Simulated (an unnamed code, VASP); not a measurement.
# Cross-check of Pd (Pd(111) film of 5 layers) between VASP and the unnamed code, part 2 of 3

One calculation is typed for both programs; each brings its own data sets. How far apart do they land? The cell is taken from a series of runs on this material, whose earlier steps may have relaxed, scaled, displaced or heated it; both programs get it as it stands.

VASP 6.6.1 and the unnamed code.

So far: Set-up; VASP: zone-centre phonons, PBEsol.

### 2. VASP: zone-centre phonons, PBEsol (continued)

Level of this step: PBEsol; plane waves and PAW (Pd) (VASP).

OUTCAR, selected parts (step 2):

```text
ion  position               nearest neighbor table
   1  1.000  0.000  0.131-   2 2.75   2 2.75   2 2.75
   2  0.333  0.667  0.185-   3 2.75   3 2.75   3 2.75   1 2.75   1 2.75   1 2.75
   3  0.667  0.333  0.239-   4 2.75   4 2.75   4 2.75   2 2.75   2 2.75   2 2.75
   4  1.000  0.000  0.293-   3 2.75   3 2.75   3 2.75   5 2.75   5 2.75   5 2.75
   5  0.333  0.667  0.348-   4 2.75   4 2.75   4 2.75

  LATTYP: Found a hexagonal cell.
 ALAT       =     2.6994803186
 C/A-ratio  =    15.4722890815

 Subroutine GETGRP returns: Found 12 space group operations
 (whereof  6 operations were pure point group operations)

The static configuration has the point symmetry C_3v.
 The point group associated with its full space group is D_3d.

 Found      7 irreducible k-points:

   k-points           NKPTS =      7   k-points in BZ     NKDIM =      7   number of bands    NBANDS=     31

   dimension x,y,z NGX =    20 NGY =   20 NGZ =  320
   dimension x,y,z NGXF=    40 NGYF=   40 NGZF=  640

   ENCUT  =  500.0 eV  36.75 Ry    6.06 a.u.   4.92  4.92 76.15*2*pi/ulx,y,z

   NELECT =      50.0000    total number of electrons

 k-points in reciprocal lattice and weights: Automatic mesh
   0.00000000  0.00000000  0.00000000       0.028
   0.16666667  0.00000000  0.00000000       0.167
   0.33333333  0.00000000  0.00000000       0.167
   0.50000000  0.00000000  0.00000000       0.083
   0.16666667  0.16666667  0.00000000       0.167
   0.33333333  0.16666667  0.00000000       0.333
   0.33333333  0.33333333  0.00000000       0.056

 average (electrostatic) potential at core
       1 -80.8565       2 -81.3664       3 -81.3878       4 -81.3664       5 -80.8565

  Total       -0.1344412     -0.1344412     -0.5964518     -0.0000000      0.0000000     -0.0000000
  in kB       -0.8171789     -0.8171789     -3.6254359     -0.0000000      0.0000000     -0.0000000
  external PRESSURE =      -1.7532645 kB  Pullay stress =       0.0000000 kB

  energy-cutoff  :      500.00
  volume of cell :      263.59
      direct lattice vectors                 reciprocal lattice vectors
     2.699480319 -0.000002833  0.000000000     0.370441895  0.213874210  0.000000000
    -1.349737706  2.337819949  0.000000000     0.000000449  0.427749197  0.000000000
     0.000000000  0.000000000 41.767139859     0.000000000  0.000000000  0.023942267

 POSITION                                       TOTAL-FORCE (eV/Angst)
 -----------------------------------------------------------------------------------
      2.69948     -0.00000      5.46055         0.000000     -0.000000      0.110123
      0.00000      1.55855      7.73129         0.000000     -0.000000     -0.094357
      1.34974      0.77927      9.99179        -0.000000      0.000000     -0.000000
      2.69948     -0.00000     12.25228         0.000000     -0.000000      0.094357
      0.00000      1.55855     14.52302        -0.000000      0.000000     -0.110123
 -----------------------------------------------------------------------------------
    total drift:                                0.000000     -0.000000     -0.000175

 Eigenvectors and eigenvalues of the dynamical matrix
 ----------------------------------------------------

   1 f  =    6.872946 THz    43.183994 2PiTHz  229.256807 cm-1    28.424209 meV
             X         Y         Z           dx          dy          dz
      2.699480 -0.000003  5.460554    -0.000000   -0.000000   -0.206983
      0.000002  1.558546  7.731292    -0.000000    0.000000    0.515607
      1.349741  0.779271  9.991785    -0.000000   -0.000000   -0.618558
      2.699480 -0.000003 12.252278     0.000000    0.000000    0.515607
      0.000002  1.558546 14.523016    -0.000000   -0.000000   -0.206983

   2 f  =    5.871139 THz    36.889453 2PiTHz  195.840112 cm-1    24.281068 meV
             X         Y         Z           dx          dy          dz
      2.699480 -0.000003  5.460554    -0.000000   -0.000000   -0.378920
      0.000002  1.558546  7.731292     0.000000    0.000000    0.597009
      1.349741  0.779271  9.991785    -0.000000   -0.000000    0.000000
      2.699480 -0.000003 12.252278     0.000000    0.000000   -0.597009
      0.000002  1.558546 14.523016    -0.000000   -0.000000    0.378920

   3 f  =    4.284703 THz    26.921582 2PiTHz  142.922305 cm-1    17.720099 meV
             X         Y         Z           dx          dy          dz
      2.699480 -0.000003  5.460554    -0.000000   -0.000000   -0.507335
      0.000002  1.558546  7.731292     0.000000    0.000000    0.183941
      1.349741  0.779271  9.991785    -0.000000   -0.000000    0.646184
      2.699480 -0.000003 12.252278     0.000000    0.000000    0.183941
      0.000002  1.558546 14.523016    -0.000000   -0.000000   -0.507335

   4 f  =    3.111268 THz    19.548675 2PiTHz  103.780741 cm-1    12.867166 meV
             X         Y         Z           dx          dy          dz
      2.699480 -0.000003  5.460554     0.140571    0.088939   -0.000000
      0.000002  1.558546  7.731292    -0.421641   -0.266770   -0.000000
      1.349741  0.779271  9.991785     0.564844    0.357374   -0.000000
      2.699480 -0.000003 12.252278    -0.421641   -0.266770    0.000000
      0.000002  1.558546 14.523016     0.140571    0.088939   -0.000000

   5 f  =    3.111268 THz    19.548675 2PiTHz  103.780741 cm-1    12.867166 meV
             X         Y         Z           dx          dy          dz
      2.699480 -0.000003  5.460554    -0.088939    0.140571   -0.000000
      0.000002  1.558546  7.731292     0.266770   -0.421641    0.000000
      1.349741  0.779271  9.991785    -0.357374    0.564844    0.000000
      2.699480 -0.000003 12.252278     0.266770   -0.421641   -0.000000
      0.000002  1.558546 14.523016    -0.088939    0.140571   -0.000000

   6 f  =    2.344218 THz    14.729155 2PiTHz   78.194689 cm-1     9.694901 meV
             X         Y         Z           dx          dy          dz
      2.699480 -0.000003  5.460554    -0.268387   -0.169811   -0.000000
      0.000002  1.558546  7.731292     0.533881    0.337792   -0.000000
      1.349741  0.779271  9.991785    -0.000000    0.000000   -0.000000
      2.699480 -0.000003 12.252278    -0.533881   -0.337792    0.000000
      0.000002  1.558546 14.523016     0.268387    0.169811    0.000000

   7 f  =    2.344218 THz    14.729155 2PiTHz   78.194689 cm-1     9.694901 meV
             X         Y         Z           dx          dy          dz
      2.699480 -0.000003  5.460554    -0.169811    0.268387    0.000000
      0.000002  1.558546  7.731292     0.337792   -0.533881   -0.000000
      1.349741  0.779271  9.991785     0.000000   -0.000000    0.000000
      2.699480 -0.000003 12.252278    -0.337792    0.533881    0.000000
      0.000002  1.558546 14.523016     0.169811   -0.268387    0.000000

   8 f  =    2.154225 THz    13.535393 2PiTHz   71.857200 cm-1     8.909153 meV
             X         Y         Z           dx          dy          dz
      2.699480 -0.000003  5.460554    -0.000000    0.000000    0.597009
      0.000002  1.558546  7.731292     0.000000   -0.000000    0.378920
      1.349741  0.779271  9.991785     0.000000   -0.000000   -0.000000
      2.699480 -0.000003 12.252278    -0.000000    0.000000   -0.378920
      0.000002  1.558546 14.523016    -0.000000    0.000000   -0.597009

   9 f  =    1.371886 THz     8.619816 2PiTHz   45.761203 cm-1     5.673663 meV
             X         Y         Z           dx          dy          dz
      2.699480 -0.000003  5.460554    -0.446740   -0.282661    0.000000
      0.000002  1.558546  7.731292     0.184082    0.116472    0.000000
      1.349741  0.779271  9.991785     0.497182    0.314576    0.000000
      2.699480 -0.000003 12.252278     0.184082    0.116472    0.000000
      0.000002  1.558546 14.523016    -0.446740   -0.282661    0.000000

  10 f  =    1.371886 THz     8.619816 2PiTHz   45.761203 cm-1     5.673663 meV
             X         Y         Z           dx          dy          dz
      2.699480 -0.000003  5.460554    -0.282661    0.446740   -0.000000
      0.000002  1.558546  7.731292     0.116472   -0.184082   -0.000000
      1.349741  0.779271  9.991785     0.314576   -0.497182   -0.000000
      2.699480 -0.000003 12.252278     0.116472   -0.184082   -0.000000
      0.000002  1.558546 14.523016    -0.282661    0.446740   -0.000000

  11 f  =    0.713477 THz     4.482908 2PiTHz   23.799031 cm-1     2.950702 meV
             X         Y         Z           dx          dy          dz
      2.699480 -0.000003  5.460554     0.533878    0.337797    0.000000
      0.000002  1.558546  7.731292     0.268385    0.169814    0.000000
      1.349741  0.779271  9.991785    -0.000000   -0.000000    0.000000
      2.699480 -0.000003 12.252278    -0.268385   -0.169814    0.000000
      0.000002  1.558546 14.523016    -0.533878   -0.337797    0.000000

  12 f  =    0.713477 THz     4.482908 2PiTHz   23.799031 cm-1     2.950702 meV
             X         Y         Z           dx          dy          dz
      2.699480 -0.000003  5.460554     0.337797   -0.533878   -0.000000
      0.000002  1.558546  7.731292     0.169814   -0.268385   -0.000000
      1.349741  0.779271  9.991785    -0.000000    0.000000   -0.000000
      2.699480 -0.000003 12.252278    -0.169814    0.268385   -0.000000
      0.000002  1.558546 14.523016    -0.337797    0.533878   -0.000000

  13 f/i=    0.004192 THz     0.026339 2PiTHz    0.139828 cm-1     0.017336 meV
             X         Y         Z           dx          dy          dz
      2.699480 -0.000003  5.460554     0.000000    0.000000   -0.446955
      0.000002  1.558546  7.731292     0.000000    0.000000   -0.447566
      1.349741  0.779271  9.991785     0.000000    0.000000   -0.447026
      2.699480 -0.000003 12.252278     0.000000    0.000000   -0.447566
      0.000002  1.558546 14.523016     0.000000    0.000000   -0.446955

  14 f/i=    0.020908 THz     0.131367 2PiTHz    0.697405 cm-1     0.086467 meV
             X         Y         Z           dx          dy          dz
      2.699480 -0.000003  5.460554    -0.208596    0.386450    0.000000
      0.000002  1.558546  7.731292    -0.214329    0.397069    0.000000
      1.349741  0.779271  9.991785    -0.216156    0.400454    0.000000
      2.699480 -0.000003 12.252278    -0.214329    0.397069    0.000000
      0.000002  1.558546 14.523016    -0.208596    0.386450    0.000000

  15 f/i=    0.020908 THz     0.131367 2PiTHz    0.697405 cm-1     0.086467 meV
             X         Y         Z           dx          dy          dz
      2.699480 -0.000003  5.460554    -0.386450   -0.208596   -0.000000
      0.000002  1.558546  7.731292    -0.397069   -0.214329   -0.000000
      1.349741  0.779271  9.991785    -0.400454   -0.216156   -0.000000
      2.699480 -0.000003 12.252278    -0.397069   -0.214329   -0.000000
      0.000002  1.558546 14.523016    -0.386450   -0.208596   -0.000000

 ELASTIC MODULI CONTR FROM IONIC RELAXATION (kBar)
 Direction    XX          YY          ZZ          XY          YZ          ZX
 --------------------------------------------------------------------------------
 XX        -164.4707   -154.2962   -326.2561     -0.0000     15.1643     -0.0000
 YY        -154.2962   -164.4707   -326.2561     -0.0000    -15.1643      0.0000
 ZZ        -326.2561   -326.2561   -681.8407     -0.0000      0.0000     -0.0000
 XY          -0.0000     -0.0000     -0.0000     -5.0873     -0.0000     -5.9771
 YZ          15.1643    -15.1643      0.0000     -0.0000    -48.3206      0.0000
 ZX          -0.0000      0.0000     -0.0000     -5.9771      0.0000    -12.6449
 --------------------------------------------------------------------------------
```

[end of part 2 of 3]

[Lines on the potential files, build, host, timing and source positions are cut from VASP's logs without a mark.]

[Logs are printed without paths, hosts, clocks, repeated set-up lines and the standing remarks that a program may print on its own settings, such as how far it seeks lower states.]

[Hosts, paths, dates, database ids (printed as entryN), source tags and the programs' standing remarks are cut or masked in the printed files.]

[VASP runs that did not converge can be left out without a line of their own.]
